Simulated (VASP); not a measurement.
All values below come from PBEsol GGA, VASP's PBE PAW potentials (set 64) (plane waves; VASP).

VASP input:

File KPOINTS:
```
K-points
0
G
16 16 16
0 0 0
```

File POSCAR:
```
Mn
1.0
  0.0000000000   1.7915240000   1.7915240000
  1.7915240000   0.0000000000   1.7915240000
  1.7915240000   1.7915240000   0.0000000000
Mn
1
direct
  0.0000000000   0.0000000000   0.0000000000
```

INCAR:
```
SYSTEM = Mn
PREC = Accurate
ENCUT = 400
EDIFF = 1E-6
NELM = 100
ALGO = Normal
LREAL = .FALSE.
LASPH = .TRUE.
ISMEAR = 1
SIGMA = 0.1
GGA = PS
LMAXMIX = 4
ISPIN = 2
MAGMOM = 4.0
LORBIT = 10
LWAVE = .FALSE.
LCHARG = .FALSE.
IBRION = 2
ISIF = 3
NSW = 60
EDIFFG = -0.01
```

POTCAR, in this order: Mn_pv (PBE.64 set). Program: vasp_std.

Output

OUTCAR:
```
 ion  position               nearest neighbor table
   1  0.000  0.000  0.000-
  LATTYP: Found a face centered cubic cell.
 ALAT       =     3.5830480000
 Subroutine PRICEL returns:
 Original cell was already a primitive cell.
 Subroutine GETGRP returns: Found 48 space group operations
The static configuration has the point symmetry O_h .
The dynamic configuration has the point symmetry O_h .
The overall configuration has the point symmetry O_h .
 Subroutine INISYM returns: Found 48 space group operations
 Subroutine IBZKPT returns following result:
 Found    145 irreducible k-points:

 Following reciprocal coordinates:
            Coordinates               Weight
  0.000000  0.000000  0.000000      1.000000
  0.062500  0.000000  0.000000      8.000000
  0.125000  0.000000  0.000000      8.000000
  0.187500  0.000000  0.000000      8.000000
  0.250000  0.000000  0.000000      8.000000
  0.312500  0.000000  0.000000      8.000000
  0.375000  0.000000  0.000000      8.000000
  0.437500  0.000000  0.000000      8.000000
  0.500000  0.000000  0.000000      4.000000
  0.062500  0.062500  0.000000      6.000000
  0.125000  0.062500  0.000000     24.000000
  0.187500  0.062500  0.000000     24.000000
  0.250000  0.062500  0.000000     24.000000
  0.312500  0.062500  0.000000     24.000000
  0.375000  0.062500  0.000000     24.000000
  0.437500  0.062500  0.000000     24.000000
  0.500000  0.062500  0.000000     24.000000
 -0.437500  0.062500  0.000000     24.000000
 -0.375000  0.062500  0.000000     24.000000
 -0.312500  0.062500  0.000000     24.000000
 -0.250000  0.062500  0.000000     24.000000
 -0.187500  0.062500  0.000000     24.000000
 -0.125000  0.062500  0.000000     24.000000
 -0.062500  0.062500  0.000000     12.000000
  0.125000  0.125000  0.000000      6.000000
  0.187500  0.125000  0.000000     24.000000
  0.250000  0.125000  0.000000     24.000000
  0.312500  0.125000  0.000000     24.000000
  0.375000  0.125000  0.000000     24.000000
  0.437500  0.125000  0.000000     24.000000
  0.500000  0.125000  0.000000     24.000000
 -0.437500  0.125000  0.000000     24.000000
 -0.375000  0.125000  0.000000     24.000000
 -0.312500  0.125000  0.000000     24.000000
 -0.250000  0.125000  0.000000     24.000000
 -0.187500  0.125000  0.000000     24.000000
 -0.125000  0.125000  0.000000     12.000000
  0.187500  0.187500  0.000000      6.000000
  0.250000  0.187500  0.000000     24.000000
  0.312500  0.187500  0.000000     24.000000
   k-points           NKPTS =    145   k-points in BZ     NKDIM =    145   number of bands    NBANDS=     12
   number of dos      NEDOS =    301   number of ions     NIONS =      1
   total plane-waves  NPLWV =   5832
   dimension x,y,z NGX =    18 NGY =   18 NGZ =   18
   dimension x,y,z NGXF=    36 NGYF=   36 NGZF=   36
   ions per type =               1
   PREC   = accura    normal or accurate (medium, high low for compatibility)
   ISTART =      0    job   : 0-new  1-cont  2-samecut
   ICHARG =      2    charge: 1-file 2-atom 10-const
   ISPIN  =      2    spin polarized calculation?
   LNONCOLLINEAR =      F non collinear calculations
   LSORBIT =      F    spin-orbit coupling
   INIWAV =      1    electr: 0-lowe 1-rand  2-diag
   ENCUT  =  400.0 eV  29.40 Ry    5.42 a.u.   4.13  4.13  4.13*2*pi/ulx,y,z
   NELM   =    100;   NELMIN=  2; NELMDL= -5     # of ELM steps
   EDIFF  = 0.1E-05   stopping-criterion for ELM
   LREAL  =      F    real-space projection
   NLSPLINE    = F    spline interpolate recip. space projectors
   LMAXMIX     =    4 max onsite mixed and CHGCAR
...
```

**OSZICAR**
```
       N       E                     dE             d eps       ncg     rms          rms(c)
DAV:   1     0.701936401291E+02    0.70194E+02   -0.68489E+03  7116   0.117E+03
DAV:   2    -0.872051421063E+01   -0.78914E+02   -0.75751E+02  7160   0.288E+02
DAV:   3    -0.994393977243E+01   -0.12234E+01   -0.12184E+01  7572   0.424E+01
DAV:   4    -0.995151925162E+01   -0.75795E-02   -0.75791E-02  7556   0.318E+00
DAV:   5    -0.995161730441E+01   -0.98053E-04   -0.98055E-04  7512   0.361E-01    0.179E+01
DAV:   6    -0.945494198301E+01    0.49668E+00   -0.43267E+00  7172   0.395E+01    0.403E+00
DAV:   7    -0.953328267474E+01   -0.78341E-01   -0.15575E-01  7184   0.523E+00    0.296E+00
DAV:   8    -0.955565398617E+01   -0.22371E-01   -0.88557E-03  7452   0.162E+00    0.138E+00
DAV:   9    -0.956961761677E+01   -0.13964E-01   -0.21068E-02  7340   0.202E+00    0.552E-01
DAV:  10    -0.957288867711E+01   -0.32711E-02   -0.65204E-03  7328   0.796E-01    0.216E-01
DAV:  11    -0.957352680599E+01   -0.63813E-03   -0.33517E-03  7920   0.430E-01    0.146E-01
DAV:  12    -0.957382823834E+01   -0.30143E-03   -0.35610E-04  7488   0.173E-01    0.514E-02
DAV:  13    -0.957388185397E+01   -0.53616E-04   -0.69761E-05  7644   0.880E-02    0.287E-02
DAV:  14    -0.957390504360E+01   -0.23190E-04   -0.40074E-05  7500   0.478E-02    0.106E-02
DAV:  15    -0.957391155772E+01   -0.65141E-05   -0.14158E-05  7312   0.237E-02    0.724E-03
DAV:  16    -0.957391407621E+01   -0.25185E-05   -0.15603E-05  6876   0.280E-02    0.313E-03
DAV:  17    -0.957391438735E+01   -0.31114E-06   -0.18694E-06  3560   0.947E-03
   1 F= -.95739144E+01 E0= -.95740752E+01  d E =-.957391E+01  mag=     0.0004
       N       E                     dE             d eps       ncg     rms          rms(c)
DAV:   1    -0.298399816728E+02   -0.20266E+02   -0.18229E+02  7024   0.249E+02    0.617E+01
DAV:   2    -0.994516288376E+01    0.19895E+02   -0.31768E+01  7000   0.135E+02    0.164E+01
DAV:   3    -0.943438143851E+01    0.51078E+00   -0.53928E-01  7464   0.104E+01    0.104E+01
DAV:   4    -0.925706759944E+01    0.17731E+00   -0.17889E-01  7000   0.528E+00    0.175E+00
DAV:   5    -0.926159002885E+01   -0.45224E-02   -0.10164E-02  8120   0.114E+00    0.320E-01
DAV:   6    -0.926101728665E+01    0.57274E-03   -0.35091E-04  7696   0.259E-01    0.460E-02
DAV:   7    -0.926100813820E+01    0.91484E-05   -0.40428E-06  7912   0.313E-02    0.116E-02
DAV:   8    -0.926101003779E+01   -0.18996E-05   -0.12331E-07  4328   0.446E-03    0.733E-03
DAV:   9    -0.926101161062E+01   -0.15728E-05   -0.52181E-08  3592   0.366E-03    0.100E-03
DAV:  10    -0.926101179707E+01   -0.18645E-06   -0.10510E-08  3552   0.182E-03
   2 F= -.92610118E+01 E0= -.92608234E+01  d E =0.312903E+00  mag=     0.0000
       N       E                     dE             d eps       ncg     rms          rms(c)
DAV:   1    -0.197872395810E+02   -0.10526E+02   -0.12211E+02  7032   0.233E+02    0.264E+01
DAV:   2    -0.102469349394E+02    0.95403E+01   -0.26505E+01  7528   0.894E+01    0.668E+00
DAV:   3    -0.975737339238E+01    0.48956E+00   -0.79256E-01  7168   0.177E+01    0.541E+00
DAV:   4    -0.968925404977E+01    0.68119E-01   -0.70359E-02  7388   0.352E+00    0.213E+00
DAV:   5    -0.968567774745E+01    0.35763E-02   -0.14364E-02  7432   0.140E+00    0.217E-01
DAV:   6    -0.968548320939E+01    0.19454E-03   -0.55881E-04  7616   0.276E-01    0.586E-02
DAV:   7    -0.968544363550E+01    0.39574E-04   -0.44113E-05  7340   0.119E-01    0.873E-03
DAV:   8    -0.968544259886E+01    0.10366E-05   -0.87685E-07  4700   0.179E-02    0.691E-03
DAV:   9    -0.968544200341E+01    0.59545E-06   -0.62638E-08  3532   0.330E-03
   3 F= -.96854420E+01 E0= -.96855186E+01  d E =-.111528E+00  mag=     0.0000
       N       E                     dE             d eps       ncg     rms          rms(c)
DAV:   1    -0.969340054027E+01   -0.79579E-02   -0.66070E-02  7144   0.529E+00    0.768E-01
DAV:   2    -0.968634964236E+01    0.70509E-02   -0.19465E-02  7152   0.283E+00    0.186E-01
DAV:   3    -0.968590688495E+01    0.44276E-03   -0.88545E-04  7112   0.587E-01    0.707E-02
DAV:   4    -0.968585868507E+01    0.48200E-04   -0.79093E-05  7156   0.104E-01    0.896E-03
DAV:   5    -0.968585693832E+01    0.17467E-05   -0.12189E-06  6672   0.145E-02    0.459E-03
DAV:   6    -0.968585551401E+01    0.14243E-05   -0.10190E-07  3488   0.458E-03    0.390E-04
DAV:   7    -0.968585558212E+01   -0.68113E-07   -0.10921E-08  3500   0.140E-03
   4 F= -.96858556E+01 E0= -.96859294E+01  d E =-.111941E+00  mag=     0.0000
       N       E                     dE             d eps       ncg     rms          rms(c)
DAV:   1    -0.968726453490E+01   -0.14090E-02   -0.12197E-02  7144   0.228E+00    0.332E-01
DAV:   2    -0.968596741160E+01    0.12971E-02   -0.36516E-03  7152   0.122E+00    0.824E-02
DAV:   3    -0.968587810211E+01    0.89309E-04   -0.17525E-04  7104   0.262E-01    0.302E-02
DAV:   4    -0.968587010609E+01    0.79960E-05   -0.16058E-05  7216   0.484E-02    0.326E-03
DAV:   5    -0.968586960355E+01    0.50253E-06   -0.16046E-07  4248   0.490E-03
   5 F= -.96858696E+01 E0= -.96859421E+01  d E =-.111955E+00  mag=    -0.0000
       N       E                     dE             d eps       ncg     rms          rms(c)
DAV:   1    -0.968640390554E+01   -0.53380E-03   -0.46483E-03  7136   0.141E+00    0.204E-01
DAV:   2    -0.968591066675E+01    0.49324E-03   -0.14035E-03  7156   0.756E-01    0.508E-02
DAV:   3    -0.968587653477E+01    0.34132E-04   -0.67814E-05  7120   0.164E-01    0.184E-02
DAV:   4    -0.968587217205E+01    0.43627E-05   -0.62089E-06  7200   0.305E-02    0.191E-03
DAV:   5    -0.968587231434E+01   -0.14229E-06   -0.58490E-08  3560   0.314E-03
   6 F= -.96858723E+01 E0= -.96859457E+01  d E =-.271079E-05  mag=     0.0000
```

File OUTCAR:
```
------------------------ aborting loop because EDIFF is reached ----------------------------------------
  FORCE on cell =-STRESS in cart. coord.  units (eV):
  Direction    XX          YY          ZZ          XY          YZ          ZX
  --------------------------------------------------------------------------------------
  Total       -0.0076751     -0.0076751     -0.0076751     -0.0000000     -0.0000000     -0.0000000
  in kB       -1.1919389     -1.1919389     -1.1919389     -0.0000000     -0.0000000     -0.0000000
  external PRESSURE =      -1.1919389 kB  Pullay stress =       0.0000000 kB
  volume of cell :       10.32
      direct lattice vectors                 reciprocal lattice vectors
     0.000000000  1.727839068  1.727839068    -0.289378802  0.289378802  0.289378802
     1.727839068 -0.000000000  1.727839068     0.289378802 -0.289378802  0.289378802
     1.727839068  1.727839068  0.000000000     0.289378802  0.289378802 -0.289378802
 POSITION                                       TOTAL-FORCE (eV/Angst)
 -----------------------------------------------------------------------------------
      1.72784      1.72784      0.00000        -0.000000      0.000000      0.000000
 -----------------------------------------------------------------------------------
    total drift:                                0.000000      0.000000     -0.000000
  FREE ENERGIE OF THE ION-ELECTRON SYSTEM (eV)
  ---------------------------------------------------
  free  energy   TOTEN  =        -9.6858723143 eV

  energy  without entropy=       -9.6860924232  energy(sigma->0) =       -9.68594568

 total charge

# of ion       s       p       d       tot
------------------------------------------
    1        0.446   6.441   5.186  12.074

 magnetization (x)

# of ion       s       p       d       tot
------------------------------------------
    1       -0.000  -0.000   0.000   0.000

 reached required accuracy - stopping structural energy minimisation
```
(Selected blocks of OUTCAR.)

**CONTCAR**
```
Mn
   1.00000000000000
     0.0000000000000000    1.7278390680810150    1.7278390680810150
     1.7278390680810150   -0.0000000000000000    1.7278390680810150
     1.7278390680810150    1.7278390680810150    0.0000000000000000
  Mn
     1
Direct
     0.0000000000000000    0.0000000000000000    1.0000000000000000
```

Energy and stress use the plane-wave basis of the starting cell. The moments were started parallel, and other spin orders were not tried in this run.

The structure was generated: Mn was put into the fcc type (Fm-3m), which need not be its known phase. This run relaxes it. Symmetry was kept, so distortions that lower it aren't found.
